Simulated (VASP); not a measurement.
# Mg2TeS (P4/mmm) in VASP: notebook

The runs below take Mg2TeS through single point, relaxation of cell and atoms, with r2SCAN.

Program: VASP 6.6.1. These are calculated values, not measurements. Logs are shortened: lines on timing, memory, paths and dates and some standing lists are left out, and cuts for length are marked.

## 1. The cell of the first run

Symmetry: P4/mmm, No. 123, tetragonal system. The conventional cell has a = 3.988 Å, b = 3.988 Å, c = 5.592 Å, α = 90.00°, β = 90.00°, γ = 90.00°. S (site symmetry 4/mmm) has 6 Mg at 2.80 to 2.82 Å within 3.7 Å. Mg (site symmetry 4/mmm) has 2 S at 2.80 Å and 4 Te at 2.82 Å within 3.7 Å. Within 3.7 Å of Mg (site symmetry 4/mmm) lie 2 Te at 2.80 Å and 4 S at 2.82 Å. Within 3.7 Å of Te (site symmetry 4/mmm) lie 6 Mg at 2.80 to 2.82 Å.

## 2. Single point, r2SCAN

Input file POSCAR:

```
Mg2TeS
1.0
    3.9881277433      0.0000000000      0.0000000000
    0.0000000000      3.9881277433      0.0000000000
    0.0000000000      0.0000000000      5.5917658309
S Mg Te
1 2 1
Direct
    0.0000000000      0.0000000000      0.0000000000
    0.0000000000      0.0000000000      0.5000000000
    0.5000000000      0.5000000000      0.0000000000
    0.5000000000      0.5000000000      0.5000000000
```

Input file INCAR.step1:

```
SYSTEM = Mg2TeS
  ALGO = Normal
  EDIFF = 1E-4
  ENCUT = 520
  GGA = PE
  ISMEAR = -1
  LASPH = .True.
  LCHARG = .False.
  LREAL = .False.
  LWAVE = .True.
  NBANDS = 16
  NELM = 100
  PREC = Accurate
  SIGMA = 0.02
```

Input file INCAR.step2:

```
SYSTEM = Mg2TeS
  ALGO = Normal
  EDIFF = 1E-6
  ENCUT = 520
  ISIF = 2
  ISMEAR = -1
  ISTART = 1
  LASPH = .True.
  LCHARG = .True.
  LELF = .True.
  LMIXTAU = .True.
  LREAL = .False.
  LVHAR = .True.
  LWAVE = .False.
  METAGGA = R2SCAN
  NBANDS = 16
  NELM = 100
  PREC = Accurate
  SIGMA = 0.02
```

Input file KPOINTS:

```
k-points
0
Gamma
  6 6 4
  0 0 0
```

Potentials or basis: VASP PAW PBE potentials, release 64 (S, Mg, Te).

Command:

```sh
cat potpaw_PBE.64/S/POTCAR potpaw_PBE.64/Mg/POTCAR potpaw_PBE.64/Te/POTCAR > POTCAR
cp INCAR.step1 INCAR
mpirun -np 1 vasp_std > vasp.out
cp INCAR.step2 INCAR
mpirun -np 1 vasp_std > vasp.out
```

OUTCAR:

```text
SYSTEM = Mg2TeS
   EDIFF = 1E-6
   ENCUT = 520
   ISIF = 2
   ISMEAR = -1
   ISTART = 1
   LASPH = .True.
   LREAL = .False.
   METAGGA = R2SCAN
   NELM = 100
   PREC = Accurate

 ion  position               nearest neighbor table
   1  0.000  0.000  0.000-   2 2.80   2 2.80   3 2.82   3 2.82   3 2.82   3 2.82
   2  0.000  0.000  0.500-   1 2.80   1 2.80   4 2.82   4 2.82   4 2.82   4 2.82
   3  0.500  0.500  0.000-   4 2.80   4 2.80   1 2.82   1 2.82   1 2.82   1 2.82
   4  0.500  0.500  0.500-   3 2.80   3 2.80   2 2.82   2 2.82   2 2.82   2 2.82

  LATTYP: Found a simple tetragonal cell.
 ALAT       =     3.9881277433
 C/A-ratio  =     1.4021029894

  Lattice vectors:

 A1 = (   3.9881277433,   0.0000000000,   0.0000000000)
 A2 = (   0.0000000000,   3.9881277433,   0.0000000000)
 A3 = (   0.0000000000,   0.0000000000,   5.5917658309)

Analysis of symmetry for initial positions (statically):
=====================================================================
 Subroutine PRICEL returns:
 Original cell was already a primitive cell.

 Routine SETGRP: Setting up the symmetry group for a
 simple tetragonal supercell.

 Subroutine GETGRP returns: Found 16 space group operations
 (whereof 16 operations were pure point group operations)
 out of a pool of 16 trial point group operations.

The static configuration has the point symmetry D_4h.

Analysis of symmetry for dynamics (positions and initial velocities):
=====================================================================
 Subroutine PRICEL returns:
 Original cell was already a primitive cell.

 Routine SETGRP: Setting up the symmetry group for a
 simple tetragonal supercell.

 Subroutine GETGRP returns: Found 16 space group operations
 (whereof 16 operations were pure point group operations)
 out of a pool of 16 trial point group operations.

The dynamic configuration has the point symmetry D_4h.

 Subroutine INISYM returns: Found 16 space group operations
 (whereof 16 operations are pure point group operations),
 and found     1 'primitive' translations

----------------------------------------------------------------------------------------

                                     Primitive cell

  volume of cell :      88.9379

  direct lattice vectors                    reciprocal lattice vectors
     3.988127743  0.000000000  0.000000000     0.250744225  0.000000000  0.000000000
     0.000000000  3.988127743  0.000000000     0.000000000  0.250744225  0.000000000
     0.000000000  0.000000000  5.591765831     0.000000000  0.000000000  0.178834384

  length of vectors
     3.988127743  3.988127743  5.591765831     0.250744225  0.250744225  0.178834384

  position of ions in fractional coordinates (direct lattice)
     0.000000000  0.000000000  0.000000000
     0.000000000  0.000000000  0.500000000
     0.500000000  0.500000000  0.000000000
     0.500000000  0.500000000  0.500000000

  ion indices of the primitive-cell ions
   primitive index   ion index
                 1           1
                 2           2
                 3           3
                 4           4

----------------------------------------------------------------------------------------

 KPOINTS: k-points

Automatic generation of k-mesh.
 Grid dimensions read from file:
 generate k-points for:    6    6    4

 Generating k-lattice:

  Cartesian coordinates                     Fractional coordinates (reciprocal lattice)
     0.041790704  0.000000000  0.000000000     0.166666667  0.000000000  0.000000000
     0.000000000  0.041790704  0.000000000     0.000000000  0.166666667  0.000000000
     0.000000000  0.000000000  0.044708596     0.000000000  0.000000000  0.250000000

  Length of vectors
     0.041790704  0.041790704  0.044708596

  Shift w.r.t. Gamma in fractional coordinates (k-lattice)
     0.000000000  0.000000000  0.000000000

 Subroutine IBZKPT returns following result:
 ===========================================

 Found     30 irreducible k-points:

 Following reciprocal coordinates:
            Coordinates               Weight
  0.000000  0.000000  0.000000      1.000000
  0.166667  0.000000  0.000000      4.000000
  0.333333  0.000000  0.000000      4.000000
  0.500000  0.000000  0.000000      2.000000
  0.166667  0.166667  0.000000      4.000000
  0.333333  0.166667  0.000000      8.000000
[... 16 lines left out ...]
  0.333333  0.000000  0.500000      4.000000
  0.500000  0.000000  0.500000      2.000000
 [... further k-points ...]
   k-points           NKPTS =     30   k-points in BZ     NKDIM =     30   number of bands    NBANDS=     16
   number of dos      NEDOS =    301   number of ions     NIONS =      4
   total plane-waves  NPLWV =  37800
   dimension x,y,z NGX =    30 NGY =   30 NGZ =   42
   dimension x,y,z NGXF=    60 NGYF=   60 NGZF=   84
   ions per type =               1   2   1
   NGX,Y,Z   is equivalent  to a cutoff of  12.51, 12.51, 12.49 a.u.
   NGXF,Y,Z  is equivalent  to a cutoff of  25.01, 25.01, 24.97 a.u.
 SYSTEM =  Mg2TeS
   PREC   = accura    normal or accurate (medium, high low for compatibility)
   ISTART =      1    job   : 0-new  1-cont  2-samecut
   ICHARG =      0    charge: 1-file 2-atom 10-const
   ISPIN  =      1    spin polarized calculation?
   LNONCOLLINEAR =      F non collinear calculations
   LSORBIT =      F    spin-orbit coupling
   LASPH  =      T    aspherical Exc in radial PAW
   ENCUT  =  520.0 eV  38.22 Ry    6.18 a.u.   7.42  7.42 10.40*2*pi/ulx,y,z
   NELM   =    100;   NELMIN=  2; NELMDL=  0     # of ELM steps
   EDIFF  = 0.1E-05   stopping-criterion for ELM
   LREAL  =      F    real-space projection
   EDIFFG = 0.1E-04   stopping-criterion for IOM
   NSW    =      0    number of steps for IOM
   IBRION =     -1    ionic relax: 0-MD 1-quasi-New 2-CG
   NFREE  =      0    steps in history (QN), initial steepest desc. (CG)
   ISIF   =      2    stress and relaxation
   ISYM   =      2    0-nonsym 1-usesym 2-fastsym
   POTIM  = 0.5000    time-step for ionic-motion
   TEBEG  =    0.0;   TEEND  =   0.0 temperature during run
   PSTRESS=    0.0 pullay stress
   NELECT =      16.0000    total number of electrons
   NUPDOWN=      -1.0000    fix difference up-down
   EMIN   =  10.00;   EMAX   =-10.00  energy-range for DOS
   EFERMI =   0.00;   METHOD = LEGACY
   ISMEAR =    -1;   SIGMA  =   0.02  broadening in eV -4-tet -1-fermi 0-gaus
   EFERMI_NEDOS =   21; number of points for ismear=-14 and -15
   IALGO  =     38    algorithm
   IMIX   =      4    mixing-type and parameters
     AMIX     =   0.40;   BMIX     =  1.00
     AMIX_MAG =   1.60;   BMIX_MAG =  1.00
  volume/ion in A,a.u.               =      22.23       150.05
  Fermi-wavevector in a.u.,A,eV,Ry     =   0.924171  1.746430 11.620634  0.854093
  Thomas-Fermi vector in A             =   2.049888
   LORBIT       =      0    0 simple, 1 ext, 2 COOP (PROOUT), +10 PAW based schemes
   METAGGA = R2SCAN    functional components
   LHFCALC =     F    Hartree Fock is set to
   AEXX    =    0.0000 exact exchange contribution
   IVDW    =     0    specifies the selected vdW correction
   LEPSILON=     F    determine dielectric tensor
   LRPA    =     F    only Hartree local field effects (RPA)
 non-spin polarized calculation
  energy-cutoff  :      520.00
  volume of cell :       88.94
 maximum number of plane-waves:      2429
 NGX is ok and might be reduce to    30
   NGX = 15   NGY = 15   NGZ = 21

 number of electron      16.0000003 magnetization

 Free energy of the ion-electron system (eV)
  ---------------------------------------------------
  ext. energy  EPLUGINS =         0.00000000
  ---------------------------------------------------
  free energy    TOTEN  =       -46.43187372 eV

  energy without entropy =      -46.43187372  energy(sigma->0) =      -46.43187372

 E-fermi :   4.3433     XC(G=0):  -9.6398

 val. band max:        3.9341800105   @ k =   0.0000   0.0000   0.0000
 cond. band min:       5.4525678397   @ k =   0.5000   0.5000   0.0000
 fundamental gap:      1.5183878292
 Fermi energy:         4.3433270299

 k-point     1 :       0.0000    0.0000    0.0000
  band No.  band energies     occupation
      1      -8.5366      2.00000
      2      -6.8951      2.00000
      3      -0.2215      2.00000
      4       2.1224      2.00000
      5       2.1224      2.00000
      6       3.8253      2.00000
[... 8 lines left out ...]
     15      13.6205      0.00000
     16      13.7736      0.00000

 k-point     2 :       0.1667    0.0000    0.0000
  band No.  band energies     occupation
      1      -8.3903      2.00000
      2      -6.8654      2.00000
      3      -0.0085      2.00000
      4       1.2546      2.00000
      5       2.2774      2.00000
      6       2.8086      2.00000
[... 8 lines left out ...]
     15      12.0003      0.00000
     16      13.1999      0.00000

 k-point     3 :       0.3333    0.0000    0.0000
  band No.  band energies     occupation
      1      -8.0320      2.00000
      2      -6.8544      2.00000
      3       0.1290      2.00000
      4       0.6081      2.00000
      5       1.3323      2.00000
      6       2.6292      2.00000
[... 8 lines left out ...]
     15      12.0720      0.00000
     16      12.3593      0.00000

 k-point     4 :       0.5000    0.0000    0.0000
  band No.  band energies     occupation
      1      -7.7886      2.00000
      2      -6.9054      2.00000
      3      -0.2696      2.00000
      4       0.7048      2.00000
      5       1.4871      2.00000
      6       1.6146      2.00000
[... 8 lines left out ...]
     15      11.3563      0.00000
     16      12.5171      0.00000
[... 324 lines left out ...]
 k-point    22 :       0.1667    0.0000    0.5000
  band No.  band energies     occupation
      1      -8.0118      2.00000
      2      -7.3737      2.00000
      3       0.4920      2.00000
      4       0.9303      2.00000
      5       2.7951      2.00000
      6       2.8314      2.00000
[... 8 lines left out ...]
     15      11.8789      0.00000
     16      12.0263      0.00000

 k-point    23 :       0.3333    0.0000    0.5000
  band No.  band energies     occupation
      1      -7.8353      2.00000
      2      -7.0267      2.00000
      3      -0.4840      2.00000
      4      -0.3402      2.00000
      5       2.9609      2.00000
      6       3.0759      2.00000
[... 8 lines left out ...]
     15      12.7227      0.00000
     16      13.0748      0.00000

 k-point    24 :       0.5000    0.0000    0.5000
  band No.  band energies     occupation
      1      -7.7394      2.00000
      2      -6.8192      2.00000
      3      -1.1190      2.00000
      4      -0.7182      2.00000
      5       3.0512      2.00000
      6       3.1875      2.00000
[... 8 lines left out ...]
     15      12.3508      0.00000
     16      12.4486      0.00000

 [... further k-points ...]

------------------------ aborting loop because EDIFF is reached ----------------------------------------

  FORCE on cell =-STRESS in cart. coord.  units (eV):
  Direction    XX          YY          ZZ          XY          YZ          ZX
  --------------------------------------------------------------------------------------
  -------------------------------------------------------------------------------------
  Total       -0.1157442     -0.1157442     -0.1324566      0.0000000      0.0000000      0.0000000
  in kB       -2.0850800     -2.0850800     -2.3861457      0.0000000      0.0000000      0.0000000
  external PRESSURE =      -2.1854352 kB  Pullay stress =       0.0000000 kB

 VOLUME and BASIS-vectors are now :
 -----------------------------------------------------------------------------
  energy-cutoff  :      520.00
  volume of cell :       88.94
      direct lattice vectors                 reciprocal lattice vectors
     3.988127743  0.000000000  0.000000000     0.250744225  0.000000000  0.000000000
     0.000000000  3.988127743  0.000000000     0.000000000  0.250744225  0.000000000
     0.000000000  0.000000000  5.591765831     0.000000000  0.000000000  0.178834384

 POSITION                                       TOTAL-FORCE (eV/Angst)
 -----------------------------------------------------------------------------------
      0.00000      0.00000      0.00000         0.000000      0.000000      0.000000
      0.00000      0.00000      2.79588         0.000000      0.000000      0.000000
      1.99406      1.99406      0.00000         0.000000      0.000000      0.000000
      1.99406      1.99406      2.79588         0.000000      0.000000      0.000000
 -----------------------------------------------------------------------------------
    total drift:                               -0.000000     -0.000000     -0.000000

  FREE ENERGIE OF THE ION-ELECTRON SYSTEM (eV)
  ---------------------------------------------------
  free  energy   TOTEN  =       -46.4318737211 eV

  energy  without entropy=      -46.4318737211  energy(sigma->0) =      -46.43187372
```

Run time: 98 s. Hardware: 1 thread of AMD EPYC 9R45 (Zen 5), shared host; peak memory 0.19 GiB.

What came out:

| Quantity | Value |
| --- | --- |
| Free energy | -46.4319 eV |
| Pressure | -0.2 GPa |
| Band gap on the k mesh | 1.52 eV (least direct gap 1.81 eV) |

Levels at points of the mesh, in eV from the valence-band top:
```tsv
k point	band 5	band 6	band 7	band 8	band 9	band 10	band 11	band 12
(0.00, 0.00, 0.00)	-1.81	-0.11	0.00	0.00	1.81	3.67	4.07	7.41
(0.50, 0.00, 0.00)	-2.45	-2.32	-0.92	-0.32	4.56	5.08	6.51	6.82
(0.50, 0.50, 0.00)	-1.84	-1.78	-1.74	-1.74	1.52	2.40	4.20	4.20
(0.00, 0.00, 0.50)	-1.22	-1.22	-0.88	-0.88	3.99	4.50	4.75	5.80
(0.50, 0.00, 0.50)	-0.88	-0.75	-0.47	-0.25	3.71	4.92	5.74	5.82
(0.50, 0.50, 0.50)	-2.94	-2.94	-2.60	-2.50	3.70	5.55	6.83	6.94
```

Caveat: the PAW data sets were made with another functional, which shifts forces and pressure a little; spin-orbit coupling is left out, which moves the levels of the heavy elements. A k mesh can miss the band edges.

## 3. Relaxation of cell and atoms, r2SCAN

This run uses another cell than the first one, of 22.56 Å³/atom.

Input file POSCAR:

```
Mg2TeS
1.0
    4.0076122053      0.0000000000      0.0000000000
    0.0000000000      4.0076122053      0.0000000000
    0.0000000000      0.0000000000      5.6179079707
S Mg Te
1 2 1
Direct
    0.0000000000      0.0000000000      0.0000000000
    0.0000000000      0.0000000000      0.5000000000
    0.5000000000      0.5000000000      0.0000000000
    0.5000000000      0.5000000000      0.5000000000
```

Input file INCAR.step1:

```
  ALGO = Normal
  EDIFF = 1E-4
  ENCUT = 600
  GGA = PE
  ISMEAR = -1
  LASPH = True
  LCHARG = False
  LREAL = False
  LWAVE = True
  NELM = 100
  PREC = Accurate
  SIGMA = 0.02
```

Input file INCAR.step2:

```
  ALGO = Normal
  EDIFF = 1E-7
  EDIFFG = -0.005
  ENCUT = 600
  IBRION = 2
  ISIF = 3
  ISMEAR = -1
  ISTART = 1
  LASPH = True
  LCHARG = False
  LMIXTAU = True
  LREAL = False
  LWAVE = False
  METAGGA = R2SCAN
  NELM = 100
  NSW = 80
  PREC = Accurate
  SIGMA = 0.02
```

Input file KPOINTS:

```
k-points
0
Gamma
  6 6 4
```

Potentials or basis: VASP PAW PBE potentials, release 64 (S, Mg, Te).

Command:

```sh
cat potpaw_PBE.64/S/POTCAR potpaw_PBE.64/Mg/POTCAR potpaw_PBE.64/Te/POTCAR > POTCAR
cp INCAR.step1 INCAR
mpirun -np 1 vasp_std > vasp.out
cp INCAR.step2 INCAR
mpirun -np 1 vasp_std > vasp.out
```

It took 3.8 min on 1 thread of AMD EPYC 9R45 (Zen 5), shared host; peak memory 0.24 GiB.

It converged, with:

```
Free energy                           : -46.4333 eV
Relaxed volume                        : 22.16 Å³/atom
Relaxed cell                          : a = 3.984 Å, b = 3.984 Å, c = 5.583 Å, α = 90.00°, β = 90.00°, γ = 90.00°
Space group after relaxing (to 0.1 Å) : P4/mmm (No. 123)
Energy gained by relaxing             : 1.4 meV/atom
Ionic steps                           : 3
Pressure after relaxing               : 0.0 GPa
Band gap on the k mesh                : 1.52 eV (least direct gap 1.82 eV)
```

Step by step:
```
step  energy change (eV)  largest force (eV/Å)  pressure (GPa)  volume (Å³)
   1              0.0000                0.0000           -1.06        90.23
   2             -0.0052                0.0000            0.23        88.30
   3             -0.0054                0.0000            0.01        88.62
```

Final structure:
```
S Mg Te
1.0
     3.98398    0.00000    0.00000
     0.00000    3.98398    0.00000
     0.00000    0.00000    5.58348
S Mg Te
1 2 1
Direct
  0.00000 0.00000 0.00000
  0.00000 0.00000 0.50000
  0.50000 0.50000 0.00000
  0.50000 0.50000 0.50000
```

Levels at points of the mesh, in eV from the valence-band top:
```csv
k point,band 5,band 6,band 7,band 8,band 9,band 10,band 11,band 12
"(0.00, 0.00, 0.00)",-1.82,-0.11,0.00,0.00,1.82,3.70,4.06,7.41
"(0.50, 0.00, 0.00)",-2.46,-2.34,-0.93,-0.32,4.57,5.08,6.52,6.86
"(0.50, 0.50, 0.00)",-1.85,-1.79,-1.74,-1.74,1.52,2.41,4.19,4.19
"(0.00, 0.00, 0.50)",-1.23,-1.23,-0.89,-0.89,4.00,4.51,4.74,5.79
"(0.50, 0.00, 0.50)",-0.89,-0.75,-0.48,-0.25,3.71,4.92,5.74,5.83
"(0.50, 0.50, 0.50)",-2.96,-2.96,-2.61,-2.51,3.71,5.57,6.84,6.95
```

Caveat: the PAW data sets were made with another functional, which shifts forces and pressure a little; spin-orbit coupling is left out, which moves the levels of the heavy elements. A k mesh can miss the band edges.
